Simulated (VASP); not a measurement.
# SnS2: G0W0 gap of a sheet against vacuum

How does the G0W0 gap of a single sheet of SnS2 depend on the vacuum between its repeats?

Method: PBE; plane waves and PAW (Sn_d, S), in the first sound run; inputs show where later runs differ, in VASP 6.6.1.

This is a report of a sequence of runs, with most program output left out.

### Step 1. Set-up

The cell holds 3 atoms: 1 Sn and 2 S. Cell: a = 3.623 Å, b = 3.623 Å, c = 11.000 Å, α = 90.0°, β = 90.0°, γ = 120.0°. Vacuum lies along c.

### Step 2. Relaxation

The atoms are relaxed first inside the given cell, which is kept (ISIF = 2), since band edges depend on the positions.

Input file INCAR:

```
SYSTEM = SnS2
PREC = Accurate
ENCUT = 400
EDIFF = 1E-06
NELM = 100
ISMEAR = 0
SIGMA = 0.05
LREAL = .FALSE.
ALGO = Normal
GGA = PE
NBANDS = 19
LWAVE = .FALSE.
LCHARG = .FALSE.
KPAR = 4
IBRION = 2
NSW = 60
ISIF = 2
EDIFFG = -0.01
```

Input file POSCAR:

```
SnS2
1.0
    3.6225534800      0.0000000000      0.0000000000
   -1.8112767400      3.1372233402      0.0000000000
    0.0000000000      0.0000000000     11.0000000000
Sn S
1 2
Direct
    0.0000000000      0.0000000000      0.5000000000
    0.3333333333      0.6666666667      0.6338164761
    0.6666666667      0.3333333333      0.3661835239
```

Input file KPOINTS:

```
Automatic mesh
0
Gamma
7 7 1
0 0 0
```

The projector-augmented-wave data sets are Sn_d and S (PBE family, release 64).

Started as:

```console
> mpirun -np 8 vasp_std
```

The job ended after 11 s (8 MPI ranks of AMD EPYC 7R43, shared host; peak memory 1.2 GiB).

The run keeps the 12 symmetry operations of its start, so it cannot find a distortion of lower symmetry.

The steps of the relaxation:

```tsv
step	energy less that of the first step (eV)	largest force (eV/Å)
1	0.0000	0.3717
2	-0.0096	0.1646
3	-0.0120	0.0032
```

The atoms that moved most (Å):

```tsv
atom	dx	dy	dz	length
S2	0.000	0.000	0.033	0.033
S3	0.000	0.000	-0.033	0.033
```

The relaxed structure:

```xyz
3
Lattice="3.6226 0.0000 0.0000 -1.8113 3.1372 0.0000 0.0000 0.0000 11.0000" Properties=species:S:1:pos:R:3
Sn    0.0000    0.0000    5.5000
S     0.0000    2.0915    7.0048
S     1.8113    1.0457    3.9952
```

This step gave:

| Quantity | Value |
| --- | --- |
| free energy (TOTEN) | -13.18 eV |
| Fermi energy | -0.2516 eV |

At PBE, with these data sets, the largest force is down to 0.0032 eV/Å. The lattice constant was typed and isn't relaxed: the sheet is compressed, by 2.0 N/m.

### Step 3. Ground state

This step: PBE; plane waves and PAW (Sn_d_GW, S_GW) (VASP 6.6.1).

The orbitals come from a self-consistent PBE run with a tight EDIFF and a narrow smearing. KPOINTS_OPT adds the bands along a path, which shows whether the mesh holds the band edges.

Input file INCAR:

```
SYSTEM = SnS2
PREC = Accurate
ENCUT = 300
EDIFF = 1E-08
NELM = 100
ISMEAR = 0
SIGMA = 0.01
LREAL = .FALSE.
ALGO = Normal
GGA = PE
NBANDS = 19
LORBIT = 11
LWAVE = .TRUE.
LCHARG = .FALSE.
KPAR = 8
```

Input file POSCAR:

```
SnS2
1.0
    3.6225534800      0.0000000000      0.0000000000
   -1.8112767400      3.1372233402      0.0000000000
    0.0000000000      0.0000000000     11.0000000000
Sn S
1 2
Direct
    0.0000000000      0.0000000000      0.5000000000
    0.3333333333      0.6666666667      0.6368034390
    0.6666666667      0.3333333333      0.3631965610
```

Input file KPOINTS:

```
Automatic mesh
0
Gamma
9 9 1
0 0 0
```

Input file KPOINTS_OPT:

```
Line mode
12
Line-mode
Reciprocal
  0.00000000   0.00000000   0.00000000 GAMMA
  0.50000000   0.00000000   0.00000000 M

  0.50000000   0.00000000   0.00000000 M
  0.33333333   0.33333333   0.00000000 K

  0.33333333   0.33333333   0.00000000 K
  0.00000000   0.00000000   0.00000000 GAMMA

  0.00000000   0.00000000   0.00000000 GAMMA
  0.00000000   0.00000000   0.50000000 A

  0.00000000   0.00000000   0.50000000 A
  0.50000000   0.00000000   0.50000000 L

  0.50000000   0.00000000   0.50000000 L
  0.33333333   0.33333333   0.50000000 H

  0.33333333   0.33333333   0.50000000 H
  0.00000000   0.00000000   0.50000000 A

  0.50000000   0.00000000   0.50000000 L
  0.50000000   0.00000000   0.00000000 M

  0.33333333   0.33333333   0.00000000 K
  0.33333333   0.33333333   0.50000000 H
```

Potentials, in the order of the species: Sn_d_GW and S_GW (PBE family, release 64).

Started as:

```console
> mpirun -np 8 vasp_std
```

It took 39 s on 8 MPI ranks; peak memory 1.3 GiB.

This step gave:

```yaml
free_energy_toten: -13.14 eV
fermi_energy: -0.9325 eV
least_gap_on_mesh_and_path: 1.511 eV
least_direct_gap_on_mesh_and_path: 1.817 eV
```

The highest empty bands on the path are converged less tightly, to about 0.1 eV. Electronic bands along the path, in eV, zero at the valence-band top; v1 is the highest filled band, c1 the lowest empty one:

```tsv
point	v4	v3	v2	v1	c1	c2	c3	c4
Γ	-0.45	-0.45	-0.07	-0.07	2.50	3.94	5.53	5.53
0.45 of the way	-1.65	-1.42	-0.82	-0.07	2.75	4.86	6.08	6.36
M	-2.21	-2.20	-0.65	-0.31	1.51	4.72	6.13	6.17
0.45 of the way	-2.98	-2.40	-0.79	-0.61	2.18	5.57	6.09	6.47
K	-3.66	-3.27	-0.79	-0.79	2.55	5.93	5.93	7.54
0.55 of the way	-2.63	-1.22	-0.76	-0.48	2.96	5.57	5.63	6.28
Γ	-0.45	-0.45	-0.07	-0.07	2.50	3.94	5.53	5.53
0.55 of the way	-0.45	-0.45	-0.07	-0.07	2.51	3.94	5.53	5.53
A	-0.45	-0.45	-0.07	-0.07	2.52	3.94	5.53	5.53
0.55 of the way	-1.95	-1.64	-0.75	-0.12	2.45	4.95	6.09	6.49
L	-2.21	-2.20	-0.65	-0.31	1.51	4.72	6.11	6.16
0.55 of the way	-3.18	-2.53	-0.87	-0.62	2.33	5.74	5.98	6.66
H	-3.66	-3.27	-0.79	-0.79	2.55	5.92	5.92	7.53
0.45 of the way	-2.87	-1.53	-1.00	-0.43	2.85	5.55	6.00	6.43
A	-0.45	-0.45	-0.07	-0.07	2.52	3.94	5.53	5.53
jump to L	-2.21	-2.20	-0.65	-0.31	1.51	4.72	6.11	6.16
0.45 of the way	-2.21	-2.20	-0.65	-0.31	1.51	4.72	6.12	6.17
M	-2.21	-2.20	-0.65	-0.31	1.51	4.72	6.13	6.17
jump to K	-3.66	-3.27	-0.79	-0.79	2.55	5.93	5.93	7.54
0.55 of the way	-3.66	-3.27	-0.79	-0.79	2.55	5.92	5.92	7.54
H	-3.66	-3.27	-0.79	-0.79	2.55	5.92	5.92	7.53
```

The cell has a gap of 1.51 eV on mesh and path; the in-plane stress times the cell height is +1.7 N/m (compression positive), so the typed lattice constant isn't this level's equilibrium. Spin-orbit coupling is left out, which can shift or reorder these edges.

### Step 4. Empty bands, box 11 Å

The next step needs empty bands that the ground-state run didn't converge, so the Hamiltonian is diagonalised exactly for NBANDS bands, in a single step. LOPTICS writes the k-derivatives of the orbitals (WAVEDER), which give the long-wavelength limit of the screening.

Input file INCAR:

```
SYSTEM = SnS2
PREC = Accurate
ENCUT = 300
ISMEAR = 0
SIGMA = 0.01
LREAL = .FALSE.
GGA = PE
NBANDS = 248
ALGO = Exact
NELM = 1
LWAVE = .TRUE.
LCHARG = .FALSE.
LOPTICS = .TRUE.
NEDOS = 1000
CSHIFT = 0.1
```

POSCAR is that of step 3.

KPOINTS is that of step 3.

Started as:

```console
> mpirun -np 8 vasp_std
```

Run time: 30 s. Hardware: 8 MPI ranks; peak memory 1.6 GiB; 3.8 min of CPU time.

The gap is read on the k-mesh alone, so it is an upper bound where the band edges lie off the mesh.

This step gave:

```
gap on the k-mesh              : 1.574 eV
least direct gap on the k-mesh : 1.867 eV
```

WAVECAR now holds 248 bands for 26 electrons.

### Step 5. G0W0, box 11 Å, bands in the sums 248

This step: G0W0 on PBE; plane waves and PAW (Sn_d_GW, S_GW) (VASP 6.6.1).

G0W0 keeps orbitals and screening fixed and shifts each of the lowest NBANDSGW levels once.

Input file INCAR:

```
SYSTEM = SnS2
PREC = Accurate
ENCUT = 300
ISMEAR = 0
SIGMA = 0.01
LREAL = .FALSE.
GGA = PE
NBANDS = 248
ALGO = EVGW0
NELMGW = 1
ENCUTGW = 90
NOMEGA = 48
PRECFOCK = Fast
NBANDSGW = 24
LWAVE = .FALSE.
LCHARG = .FALSE.
```

POSCAR is that of step 4.

KPOINTS is that of step 4.

Started as:

```console
> mpirun -np 8 vasp_std
```

Run time: 5.2 min. Hardware: 8 MPI ranks; peak memory 2.3 GiB; 42 min of CPU time.

Numbers from this step:

- quasiparticle gap on the mesh: 2.679 eV
- smallest direct quasiparticle gap on the mesh: 3.018 eV
- gap of the starting orbitals on the mesh: 1.574 eV

GW takes the gap from 1.574 to 2.679 eV. The mesh misses a band edge: at the starting level the path gave a gap 0.06 eV smaller. The sheet keeps a typed, unrelaxed lattice constant, and the Coulomb interaction between its repeats isn't cut. Spin-orbit coupling is left out. The value holds for 248 bands, ENCUTGW = 90 eV and this mesh, and isn't shown to be converged in them.

### Step 6. Ground state with more vacuum, box 12.5 Å, height 12.5

This step: PBE; plane waves and PAW (Sn_d_GW, S_GW) (VASP 6.6.1).

The cell is made 12.5 Å high around the same sheet, and the chain is run again; the band count grows with the volume, so that the sums reach the same energy.

Input file INCAR:

```
SYSTEM = SnS2
PREC = Accurate
ENCUT = 300
EDIFF = 1E-08
NELM = 100
ISMEAR = 0
SIGMA = 0.01
LREAL = .FALSE.
ALGO = Normal
GGA = PE
NBANDS = 19
LORBIT = 11
LWAVE = .TRUE.
LCHARG = .FALSE.
KPAR = 8
```

Input file POSCAR:

```
SnS2
1.0
    3.6225534800      0.0000000000      0.0000000000
   -1.8112767400      3.1372233402      0.0000000000
    0.0000000000      0.0000000000     12.5000000000
Sn S
1 2
Direct
    0.0000000000      0.0000000000      0.5000000000
    0.3333333333      0.6666666667      0.6203870263
    0.6666666667      0.3333333333      0.3796129737
```

KPOINTS is that of step 5.

Started as:

```console
> mpirun -np 8 vasp_std
```

Run time: 11 s. Hardware: 8 MPI ranks; peak memory 1.2 GiB; 78 s of CPU time.

This step gave:

```
Fermi energy : -1.654 eV
```

### Step 7. Empty bands, box 12.5 Å, height 12.5

The empty bands are made again, for the run that follows.

Input file INCAR:

```
SYSTEM = SnS2
PREC = Accurate
ENCUT = 300
ISMEAR = 0
SIGMA = 0.01
LREAL = .FALSE.
GGA = PE
NBANDS = 280
ALGO = Exact
NELM = 1
LWAVE = .TRUE.
LCHARG = .FALSE.
LOPTICS = .TRUE.
NEDOS = 1000
CSHIFT = 0.1
```

POSCAR is that of step 6.

KPOINTS is that of step 6.

Started as:

```console
> mpirun -np 8 vasp_std
```

It took 43 s on 8 MPI ranks; peak memory 2 GiB; 5.5 min of CPU time.

WAVECAR now holds 280 bands for 26 electrons.

### Step 8. G0W0, box 12.5 Å, bands in the sums 280, height 12.5

This step: G0W0 on PBE; plane waves and PAW (Sn_d_GW, S_GW) (VASP 6.6.1).

G0W0 in the taller cell, at the same response cutoff, frequencies and mesh.

Input file INCAR:

```
SYSTEM = SnS2
PREC = Accurate
ENCUT = 300
ISMEAR = 0
SIGMA = 0.01
LREAL = .FALSE.
GGA = PE
NBANDS = 280
ALGO = EVGW0
NELMGW = 1
ENCUTGW = 90
NOMEGA = 48
PRECFOCK = Fast
NBANDSGW = 24
LWAVE = .FALSE.
LCHARG = .FALSE.
```

POSCAR is that of step 7.

KPOINTS is that of step 7.

Started as:

```console
> mpirun -np 8 vasp_std
```

Run time: 6.7 min. Hardware: 8 MPI ranks; peak memory 2.6 GiB.

The gap is now 2.724 eV, +45 meV against the lowest cell. Of the change against the lowest cell, +0 meV is already in the starting gap. The sheet keeps a typed, unrelaxed lattice constant, and the Coulomb interaction between its repeats isn't cut. Spin-orbit coupling is left out.

### Step 9. Ground state with more vacuum, box 14 Å, height 14

This step: PBE; plane waves and PAW (Sn_d_GW, S_GW) (VASP 6.6.1).

The cell is made 14 Å high around the same sheet, and the chain is run again; the band count grows with the volume, so that the sums reach the same energy.

Input file INCAR:

```
SYSTEM = SnS2
PREC = Accurate
ENCUT = 300
EDIFF = 1E-08
NELM = 100
ISMEAR = 0
SIGMA = 0.01
LREAL = .FALSE.
ALGO = Normal
GGA = PE
NBANDS = 19
LORBIT = 11
LWAVE = .TRUE.
LCHARG = .FALSE.
KPAR = 8
```

Input file POSCAR:

```
SnS2
1.0
    3.6225534800      0.0000000000      0.0000000000
   -1.8112767400      3.1372233402      0.0000000000
    0.0000000000      0.0000000000     14.0000000000
Sn S
1 2
Direct
    0.0000000000      0.0000000000      0.5000000000
    0.3333333333      0.6666666667      0.6074884164
    0.6666666667      0.3333333333      0.3925115836
```

KPOINTS is that of step 8.

Started as:

```console
> mpirun -np 8 vasp_std
```

It took 9.2 s on 8 MPI ranks; peak memory 1.3 GiB.

### Step 10. Empty bands, box 14 Å, height 14

Input file INCAR:

```
SYSTEM = SnS2
PREC = Accurate
ENCUT = 300
ISMEAR = 0
SIGMA = 0.01
LREAL = .FALSE.
GGA = PE
NBANDS = 312
ALGO = Exact
NELM = 1
LWAVE = .TRUE.
LCHARG = .FALSE.
LOPTICS = .TRUE.
NEDOS = 1000
CSHIFT = 0.1
```

POSCAR is that of step 9.

KPOINTS is that of step 9.

Started as:

```console
> mpirun -np 8 vasp_std
```

It took 55 s on 8 MPI ranks; peak memory 2 GiB.

WAVECAR now holds 312 bands for 26 electrons.

### Step 11. G0W0, box 14 Å, bands in the sums 312, height 14

This step: G0W0 on PBE; plane waves and PAW (Sn_d_GW, S_GW) (VASP 6.6.1).

Input file INCAR:

```
SYSTEM = SnS2
PREC = Accurate
ENCUT = 300
ISMEAR = 0
SIGMA = 0.01
LREAL = .FALSE.
GGA = PE
NBANDS = 312
ALGO = EVGW0
NELMGW = 1
ENCUTGW = 90
NOMEGA = 48
PRECFOCK = Fast
NBANDSGW = 24
LWAVE = .FALSE.
LCHARG = .FALSE.
```

POSCAR is that of step 10.

KPOINTS is that of step 10.

Started as:

```console
> mpirun -np 8 vasp_std
```

Run time: 7.5 min. Hardware: 8 MPI ranks; peak memory 3 GiB.

The gap is now 2.757 eV, +79 meV against the lowest cell. Of the change against the lowest cell, +0 meV is already in the starting gap. The sheet keeps a typed, unrelaxed lattice constant, and the Coulomb interaction between its repeats isn't cut. Spin-orbit coupling is left out.

### Step 12. Ground state with more vacuum, box 18 Å, height 18

This step: PBE; plane waves and PAW (Sn_d_GW, S_GW) (VASP 6.6.1).

The cell is made 18 Å high around the same sheet, and the chain is run again; the band count grows with the volume, so that the sums reach the same energy.

Input file INCAR:

```
SYSTEM = SnS2
PREC = Accurate
ENCUT = 300
EDIFF = 1E-08
NELM = 100
ISMEAR = 0
SIGMA = 0.01
LREAL = .FALSE.
ALGO = Normal
GGA = PE
NBANDS = 19
LORBIT = 11
LWAVE = .TRUE.
LCHARG = .FALSE.
KPAR = 8
```

Input file POSCAR:

```
SnS2
1.0
    3.6225534800      0.0000000000      0.0000000000
   -1.8112767400      3.1372233402      0.0000000000
    0.0000000000      0.0000000000     18.0000000000
Sn S
1 2
Direct
    0.0000000000      0.0000000000      0.5000000000
    0.3333333333      0.6666666667      0.5836021016
    0.6666666667      0.3333333333      0.4163978984
```

KPOINTS is that of step 11.

Started as:

```console
> mpirun -np 8 vasp_std
```

It took 13 s on 8 MPI ranks; peak memory 1.6 GiB.

### Step 13. Empty bands, box 18 Å, height 18

Input file INCAR:

```
SYSTEM = SnS2
PREC = Accurate
ENCUT = 300
ISMEAR = 0
SIGMA = 0.01
LREAL = .FALSE.
GGA = PE
NBANDS = 400
ALGO = Exact
NELM = 1
LWAVE = .TRUE.
LCHARG = .FALSE.
LOPTICS = .TRUE.
NEDOS = 1000
CSHIFT = 0.1
```

POSCAR is that of step 12.

KPOINTS is that of step 12.

Started as:

```console
> mpirun -np 8 vasp_std
```

Wall time 95 s (8 MPI ranks); peak memory 2.8 GiB; 13 min of CPU time.

WAVECAR now holds 400 bands for 26 electrons.

### Step 14. G0W0, box 18 Å, bands in the sums 400, height 18

This step: G0W0 on PBE; plane waves and PAW (Sn_d_GW, S_GW) (VASP 6.6.1).

Input file INCAR:

```
SYSTEM = SnS2
PREC = Accurate
ENCUT = 300
ISMEAR = 0
SIGMA = 0.01
LREAL = .FALSE.
GGA = PE
NBANDS = 400
ALGO = EVGW0
NELMGW = 1
ENCUTGW = 90
NOMEGA = 48
PRECFOCK = Fast
NBANDSGW = 24
LWAVE = .FALSE.
LCHARG = .FALSE.
```

POSCAR is that of step 13.

KPOINTS is that of step 13.

Started as:

```console
> mpirun -np 8 vasp_std
```

Wall time 11 min (8 MPI ranks); peak memory 4.2 GiB; 87 min of CPU time.

The gap is now 2.834 eV, +156 meV against the lowest cell. Of the change against the lowest cell, +0 meV is already in the starting gap. The sheet keeps a typed, unrelaxed lattice constant, and the Coulomb interaction between its repeats isn't cut. Spin-orbit coupling is left out.

### Step 15. Ground state with more vacuum, box 23 Å, height 23

This step: PBE; plane waves and PAW (Sn_d_GW, S_GW) (VASP 6.6.1).

The cell is made 23 Å high around the same sheet, and the chain is run again; the band count grows with the volume, so that the sums reach the same energy.

Input file INCAR:

```
SYSTEM = SnS2
PREC = Accurate
ENCUT = 300
EDIFF = 1E-08
NELM = 100
ISMEAR = 0
SIGMA = 0.01
LREAL = .FALSE.
ALGO = Normal
GGA = PE
NBANDS = 19
LORBIT = 11
LWAVE = .TRUE.
LCHARG = .FALSE.
KPAR = 8
```

Input file POSCAR:

```
SnS2
1.0
    3.6225534800      0.0000000000      0.0000000000
   -1.8112767400      3.1372233402      0.0000000000
    0.0000000000      0.0000000000     23.0000000000
Sn S
1 2
Direct
    0.0000000000      0.0000000000      0.5000000000
    0.3333333333      0.6666666667      0.5654277317
    0.6666666667      0.3333333333      0.4345722683
```

KPOINTS is that of step 14.

Started as:

```console
> mpirun -np 8 vasp_std
```

Run time: 14 s. Hardware: 8 MPI ranks; peak memory 1.8 GiB; 1.8 min of CPU time.

### Step 16. Empty bands, box 23 Å, height 23

Input file INCAR:

```
SYSTEM = SnS2
PREC = Accurate
ENCUT = 300
ISMEAR = 0
SIGMA = 0.01
LREAL = .FALSE.
GGA = PE
NBANDS = 512
ALGO = Exact
NELM = 1
LWAVE = .TRUE.
LCHARG = .FALSE.
LOPTICS = .TRUE.
NEDOS = 1000
CSHIFT = 0.1
```

POSCAR is that of step 15.

KPOINTS is that of step 15.

Started as:

```console
> mpirun -np 8 vasp_std
```

Wall time 2.5 min (8 MPI ranks); peak memory 4 GiB.

WAVECAR now holds 512 bands for 26 electrons.

### Step 17. G0W0, box 23 Å, bands in the sums 512, height 23

This step: G0W0 on PBE; plane waves and PAW (Sn_d_GW, S_GW) (VASP 6.6.1).

Input file INCAR:

```
SYSTEM = SnS2
PREC = Accurate
ENCUT = 300
ISMEAR = 0
SIGMA = 0.01
LREAL = .FALSE.
GGA = PE
NBANDS = 512
ALGO = EVGW0
NELMGW = 1
ENCUTGW = 90
NOMEGA = 48
PRECFOCK = Fast
NBANDSGW = 24
LWAVE = .FALSE.
LCHARG = .FALSE.
```

POSCAR is that of step 16.

KPOINTS is that of step 16.

Started as:

```console
> mpirun -np 8 vasp_std
```

Wall time 16 min (8 MPI ranks); peak memory 6.2 GiB; 2.2 h of CPU time.

The gap is now 2.913 eV, +234 meV against the lowest cell. Of the change against the lowest cell, +0 meV is already in the starting gap. The sheet keeps a typed, unrelaxed lattice constant, and the Coulomb interaction between its repeats isn't cut. Spin-orbit coupling is left out.

### Step 18. Summary

This step: GW series: G0W0 on PBE; plane waves and PAW (VASP 6.6.1).

No new run; the numbers come from the runs before.

Gaps by cell height:

```tsv
cell height (Å)	bands	Kohn-Sham gap at PBE (eV)	quasiparticle gap (eV)	direct quasiparticle gap (eV)	cost (core minutes)
11	248	1.574	2.679	3.018	45.88
12.5	280	1.574	2.724	3.062	59.08
14	312	1.574	2.757	3.095	67.21
18	400	1.574	2.834	3.172	100.2
23	512	1.574	2.913	3.251	150.6
```

### Step 19. What came out

- G0W0 on PBE, 248 bands, ENCUTGW 90 eV, NOMEGA 48, mesh 9×9×1: 1.574 → 2.679 eV

In words: G0W0 gives a quasiparticle gap of 2.679 eV on the mesh in the lowest cell, 1.10 eV over the PBE gap on the same mesh. On mesh and path the starting valence top lies at (0.111, 0) and the conduction bottom at (0.5, 0), so the starting gap is indirect. The GW mesh misses an edge: at the starting level the gap along the path is 0.06 eV smaller, and with that offset the quasiparticle gap would be about 2.62 eV. From a height of 11 to 23 Å the starting gap changes by +0 meV and the G0W0 gap by +234 meV: the repeated sheets screen one another through the long-range Coulomb interaction, which isn't cut here. A line against one over the height, fitted to all points, misses them by up to 10 meV and gives 3.11 eV at infinite height. Fitted without the tallest cell, the line predicts 2.885 eV for it, against 2.913 eV computed. The in-plane mesh is fixed, and for a sheet its error grows with the height, so the extrapolated value isn't the converged gap of the free sheet. Bands, response cutoff and mesh weren't tested for convergence. In Sn_d_GW the d shell is in the valence without all the semicore s and p states of the same shell; those stay frozen in the core, and how far that moves the GW gap wasn't tested here. Spin-orbit coupling is left out; with Sn in the cell it can split or shift band edges, by an amount that depends on which atoms form them and isn't tested here. The in-plane lattice constant was typed and not relaxed; the sheet is compressed, by 1.7 N/m, and the gaps belong to that strained sheet. Not tabulated here, as repeats of values shown or as unfit to read for their mesh, reference level or band range: pressures of a box with vacuum or a charge (ground state, ground state with more vacuum, relaxation); gaps (empty bands, relaxation); eps2 curves (empty bands); eps1 curves and static values (empty bands).

[Lines on the potential files, build, host, timing and source positions are cut from VASP's logs without a mark.]

[Logs are printed without paths, hosts, clocks, repeated set-up lines and the standing remarks that a program may print on its own settings, such as how far it seeks lower states.]

[Hosts, paths, dates, database ids (printed as entryN), source tags and the programs' standing remarks are cut or masked in the printed files.]

[Pressures printed for these runs are not shown converged in the cutoff: they can be off by several GPa and have the wrong sign.]

[In band tables of VASP the shares of atoms and orbitals are scaled to a sum of 1 inside the atoms' spheres.]
